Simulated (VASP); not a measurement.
# SnAs (Fm-3m) in VASP: further runs

The runs below take SnAs through electric field gradients, with r2SCAN.

Everything below comes from runs of VASP 6.6.1. Logs are shortened: lines on timing, memory, paths and dates and some standing lists are left out, and cuts for length are marked.

## 1. The cell of the first run

Symmetry: Fm-3m, No. 225, cubic system. Conventional cell: a = 5.485 Å, b = 5.485 Å, c = 5.485 Å, α = 90.00°, β = 90.00°, γ = 90.00°. Within 3.6 Å of Sn (site symmetry m-3m) lie 6 As at 2.74 Å. As (site symmetry m-3m) has 6 Sn at 2.74 Å within 3.6 Å.

## 2. Electric field gradients, r2SCAN (20.63 Å³/atom)

Contents of POSCAR:

```
SnAs
1.0
    0.0000000000      2.7424725970      2.7424725970
    2.7424725970      0.0000000000      2.7424725970
    2.7424725970      2.7424725970      0.0000000000
Sn As
1 1
Direct
    0.0000000000      0.0000000000      0.0000000000
    0.5000000000      0.5000000000      0.5000000000
```

Contents of INCAR.step1:

```
  PREC = Accurate
  ENCUT = 520
  ISMEAR = -1
  SIGMA = 0.05
  LREAL = False
  LASPH = True
  NELM = 100
  NBANDS = 16
  GGA = PE
  ALGO = Normal
  EDIFF = 1E-4
  LWAVE = True
  LCHARG = False
```

Contents of INCAR.step2:

```
  PREC = Accurate
  ENCUT = 520
  EDIFF = 1E-8
  ISMEAR = -1
  SIGMA = 0.05
  LREAL = False
  LASPH = True
  NELM = 100
  ALGO = Normal
  ISIF = 2
  LWAVE = False
  LCHARG = False
  METAGGA = R2SCAN
  LMIXTAU = True
  LEFG = True
  NBANDS = 16
  ISTART = 1
```

Contents of KPOINTS:

```
regular mesh
0
Gamma
  11 11 11
```

Potentials or basis: VASP PAW PBE potentials, release 64 (Sn_d, As).

The run is started by

```sh
$ cat potpaw_PBE.64/Sn_d/POTCAR potpaw_PBE.64/As/POTCAR > POTCAR
$ cp INCAR.step1 INCAR
$ mpirun -np 1 vasp_std > vasp.out
$ cp INCAR.step2 INCAR
$ mpirun -np 1 vasp_std > vasp.out
```

OUTCAR:

```text
PREC = Accurate
   ENCUT = 520
   EDIFF = 1E-8
   ISMEAR = -1
   LREAL = False
   LASPH = True
   NELM = 100
   ISIF = 2
   METAGGA = R2SCAN
   ISTART = 1

 ion  position               nearest neighbor table
   1  0.000  0.000  0.000-   2 2.74   2 2.74   2 2.74   2 2.74   2 2.74   2 2.74
   2  0.500  0.500  0.500-   1 2.74   1 2.74   1 2.74   1 2.74   1 2.74   1 2.74

  LATTYP: Found a face centered cubic cell.
 ALAT       =     5.4849451940

  Lattice vectors:

 A1 = (   0.0000000000,   2.7424725970,   2.7424725970)
 A2 = (   2.7424725970,   0.0000000000,   2.7424725970)
 A3 = (   2.7424725970,   2.7424725970,   0.0000000000)

Analysis of symmetry for initial positions (statically):
=====================================================================
 Subroutine PRICEL returns:
 Original cell was already a primitive cell.

 Routine SETGRP: Setting up the symmetry group for a
 face centered cubic supercell.

 Subroutine GETGRP returns: Found 48 space group operations
 (whereof 48 operations were pure point group operations)
 out of a pool of 48 trial point group operations.

The static configuration has the point symmetry O_h .

Analysis of symmetry for dynamics (positions and initial velocities):
=====================================================================
 Subroutine PRICEL returns:
 Original cell was already a primitive cell.

 Routine SETGRP: Setting up the symmetry group for a
 face centered cubic supercell.

 Subroutine GETGRP returns: Found 48 space group operations
 (whereof 48 operations were pure point group operations)
 out of a pool of 48 trial point group operations.

The dynamic configuration has the point symmetry O_h .

 Subroutine INISYM returns: Found 48 space group operations
 (whereof 48 operations are pure point group operations),
 and found     1 'primitive' translations

----------------------------------------------------------------------------------------

                                     Primitive cell

  volume of cell :      41.2531

  direct lattice vectors                    reciprocal lattice vectors
     0.000000000  2.742472597  2.742472597    -0.182317227  0.182317227  0.182317227
     2.742472597  0.000000000  2.742472597     0.182317227 -0.182317227  0.182317227
     2.742472597  2.742472597  0.000000000     0.182317227  0.182317227 -0.182317227

  length of vectors
     3.878441941  3.878441941  3.878441941     0.315782701  0.315782701  0.315782701

  position of ions in fractional coordinates (direct lattice)
     0.000000000  0.000000000  0.000000000
     0.500000000  0.500000000  0.500000000

  ion indices of the primitive-cell ions
   primitive index   ion index
                 1           1
                 2           2

----------------------------------------------------------------------------------------

 KPOINTS: regular mesh

Automatic generation of k-mesh.
 Grid dimensions read from file:
 generate k-points for:   11   11   11

 Generating k-lattice:

  Cartesian coordinates                     Fractional coordinates (reciprocal lattice)
    -0.016574293  0.016574293  0.016574293     0.090909091  0.000000000  0.000000000
     0.016574293 -0.016574293  0.016574293     0.000000000  0.090909091  0.000000000
     0.016574293  0.016574293 -0.016574293     0.000000000  0.000000000  0.090909091

  Length of vectors
     0.028707518  0.028707518  0.028707518

  Shift w.r.t. Gamma in fractional coordinates (k-lattice)
     0.000000000  0.000000000  0.000000000

 Subroutine IBZKPT returns following result:
 ===========================================

 Found     56 irreducible k-points:

 Following reciprocal coordinates:
            Coordinates               Weight
  0.000000  0.000000  0.000000      1.000000
  0.090909  0.000000  0.000000      8.000000
  0.181818  0.000000  0.000000      8.000000
  0.272727  0.000000  0.000000      8.000000
  0.363636  0.000000  0.000000      8.000000
  0.454545  0.000000  0.000000      8.000000
[... 16 lines left out ...]
 -0.272727  0.181818  0.000000     24.000000
 -0.181818  0.181818  0.000000     12.000000
 [... further k-points ...]
   k-points           NKPTS =     56   k-points in BZ     NKDIM =     56   number of bands    NBANDS=     16
   number of dos      NEDOS =    301   number of ions     NIONS =      2
   total plane-waves  NPLWV =  27000
   dimension x,y,z NGX =    30 NGY =   30 NGZ =   30
   dimension x,y,z NGXF=    60 NGYF=   60 NGZF=   60
   ions per type =               1   1
   NGX,Y,Z   is equivalent  to a cutoff of  12.86, 12.86, 12.86 a.u.
   NGXF,Y,Z  is equivalent  to a cutoff of  25.72, 25.72, 25.72 a.u.
 SYSTEM =  unknown system
   PREC   = accura    normal or accurate (medium, high low for compatibility)
   ISTART =      1    job   : 0-new  1-cont  2-samecut
   ICHARG =      0    charge: 1-file 2-atom 10-const
   ISPIN  =      1    spin polarized calculation?
   LNONCOLLINEAR =      F non collinear calculations
   LSORBIT =      F    spin-orbit coupling
   LASPH  =      T    aspherical Exc in radial PAW
   ENCUT  =  520.0 eV  38.22 Ry    6.18 a.u.   7.21  7.21  7.21*2*pi/ulx,y,z
   NELM   =    100;   NELMIN=  2; NELMDL=  0     # of ELM steps
   EDIFF  = 0.1E-07   stopping-criterion for ELM
   LREAL  =      F    real-space projection
   EDIFFG = 0.1E-06   stopping-criterion for IOM
   NSW    =      0    number of steps for IOM
   IBRION =     -1    ionic relax: 0-MD 1-quasi-New 2-CG
   NFREE  =      0    steps in history (QN), initial steepest desc. (CG)
   ISIF   =      2    stress and relaxation
   ISYM   =      2    0-nonsym 1-usesym 2-fastsym
   POTIM  = 0.5000    time-step for ionic-motion
   TEBEG  =    0.0;   TEEND  =   0.0 temperature during run
   PSTRESS=    0.0 pullay stress
   NELECT =      19.0000    total number of electrons
   NUPDOWN=      -1.0000    fix difference up-down
   EMIN   =  10.00;   EMAX   =-10.00  energy-range for DOS
   EFERMI =   0.00;   METHOD = LEGACY
   ISMEAR =    -1;   SIGMA  =   0.05  broadening in eV -4-tet -1-fermi 0-gaus
   EFERMI_NEDOS =   21; number of points for ismear=-14 and -15
   IALGO  =     38    algorithm
   IMIX   =      4    mixing-type and parameters
     AMIX     =   0.40;   BMIX     =  1.00
     AMIX_MAG =   1.60;   BMIX_MAG =  1.00
  volume/ion in A,a.u.               =      20.63       139.19
  Fermi-wavevector in a.u.,A,eV,Ry     =   1.264272  2.389127 21.747319  1.598383
  Thomas-Fermi vector in A             =   2.397585
   LORBIT       =      0    0 simple, 1 ext, 2 COOP (PROOUT), +10 PAW based schemes
   METAGGA = R2SCAN    functional components
   LHFCALC =     F    Hartree Fock is set to
   AEXX    =    0.0000 exact exchange contribution
   IVDW    =     0    specifies the selected vdW correction
   LEPSILON=     F    determine dielectric tensor
   LRPA    =     F    only Hartree local field effects (RPA)
 non-spin polarized calculation
  energy-cutoff  :      520.00
  volume of cell :       41.25
 maximum number of plane-waves:      1139
 NGX is ok and might be reduce to    30
   NGX = 15   NGY = 15   NGZ = 15

 number of electron      18.9999992 magnetization

 Free energy of the ion-electron system (eV)
  ---------------------------------------------------
  ext. energy  EPLUGINS =         0.00000000
  ---------------------------------------------------
  free energy    TOTEN  =       -39.31132170 eV

  energy without entropy =      -39.30732624  energy(sigma->0) =      -39.30932397

 E-fermi :   8.8496     XC(G=0): -11.6202

 val. band max:        8.8125400102   @ k =  -0.3636   0.1818   0.0000
 cond. band min:       8.8610955676   @ k =  -0.2727   0.3636   0.0909
 fundamental gap:      0.0485555573
 Fermi energy:         8.8495662563

 k-point     1 :       0.0000    0.0000    0.0000
  band No.  band energies     occupation
      1     -13.8198      2.00000
      2     -13.8198      2.00000
      3     -13.7910      2.00000
      4     -13.7910      2.00000
      5     -13.7910      2.00000
      6      -6.2938      2.00000
[... 8 lines left out ...]
     15      15.0619      0.00000
     16      15.0619      0.00000
[... 419 lines left out ...]
 k-point    24 :      -0.1818    0.1818    0.0000
  band No.  band energies     occupation
      1     -13.8389      2.00000
      2     -13.8345      2.00000
      3     -13.7868      2.00000
      4     -13.7736      2.00000
      5     -13.7661      2.00000
      6      -5.0562      2.00000
[... 8 lines left out ...]
     15      16.9661      0.00000
     16      19.7609      0.00000

 [... further k-points ...]

------------------------ aborting loop because EDIFF is reached ----------------------------------------

  FORCE on cell =-STRESS in cart. coord.  units (eV):
  Direction    XX          YY          ZZ          XY          YZ          ZX
  --------------------------------------------------------------------------------------
  -------------------------------------------------------------------------------------
  Total        3.7164545      3.7164545      3.7164545      0.0000000     -0.0000000      0.0000000
  in kB      144.3386110    144.3386110    144.3386110      0.0000000     -0.0000000      0.0000000
  external PRESSURE =     144.3386110 kB  Pullay stress =       0.0000000 kB

 VOLUME and BASIS-vectors are now :
 -----------------------------------------------------------------------------
  energy-cutoff  :      520.00
  volume of cell :       41.25
      direct lattice vectors                 reciprocal lattice vectors
     0.000000000  2.742472597  2.742472597    -0.182317227  0.182317227  0.182317227
     2.742472597  0.000000000  2.742472597     0.182317227 -0.182317227  0.182317227
     2.742472597  2.742472597  0.000000000     0.182317227  0.182317227 -0.182317227

 POSITION                                       TOTAL-FORCE (eV/Angst)
 -----------------------------------------------------------------------------------
      0.00000      0.00000      0.00000        -0.000000      0.000000     -0.000000
      2.74247      2.74247      2.74247         0.000000     -0.000000      0.000000
 -----------------------------------------------------------------------------------
    total drift:                               -0.000000      0.000000      0.000000

  FREE ENERGIE OF THE ION-ELECTRON SYSTEM (eV)
  ---------------------------------------------------
  free  energy   TOTEN  =       -39.3113217045 eV

  energy  without entropy=      -39.3073262402  energy(sigma->0) =      -39.30932397

 Electric field gradients (V/A^2)
---------------------------------------------------------------------
 ion       V_xx      V_yy      V_zz      V_xy      V_xz      V_yz
---------------------------------------------------------------------
   1      -0.000     0.000    -0.000     0.002     0.002     0.002
   2      -0.000    -0.000    -0.000    -0.000    -0.000    -0.000
---------------------------------------------------------------------

 Electric field gradients after diagonalization (V/A^2)
 (convention: |V_zz| > |V_xx| > |V_yy|)
----------------------------------------------------------------------
 ion       V_xx      V_yy      V_zz     asymmetry (V_yy - V_xx)/ V_zz
----------------------------------------------------------------------
   1      -0.002    -0.002     0.003       0.000
   2       0.000     0.000    -0.000       0.000
----------------------------------------------------------------------

           NMR quadrupolar parameters

 Cq : quadrupolar parameter    Cq=e*Q*V_zz/h
 eta: asymmetry parameters     (V_yy - V_xx)/ V_zz
 Q  : nuclear electric quadrupole moment in mb (millibarn)
----------------------------------------------------------------------
 ion       Cq(MHz)       eta       Q (mb)
----------------------------------------------------------------------
   1       0.000       0.000       1.000
   2      -0.000       0.000       1.000
----------------------------------------------------------------------
```

It took 91 s on 1 thread of Intel Xeon 6975P-C (Granite Rapids), shared host; peak memory 0.19 GiB.

Results:

```yaml
Free_energy: -39.3113 eV
Pressure: 14.4 GPa
Band_gap_on_the_k_mesh: zero (an odd number of electrons rules out a gap without spin polarisation)
Largest_electric_field_gradient_by_atom: under 0.05 V/Å² on every atom
```

Caveat: the cell stands under pressure; the PAW data sets were made with another functional, which shifts forces and pressure a little; spin-orbit coupling is left out, which moves the levels of the heavy elements; an odd number of electrons without spin polarisation forces a metal; a magnetic or distorted state may lie lower.

[end of part 1 of 2]

The gap in the log of VASP goes by the Fermi energy; the results here count the filled bands.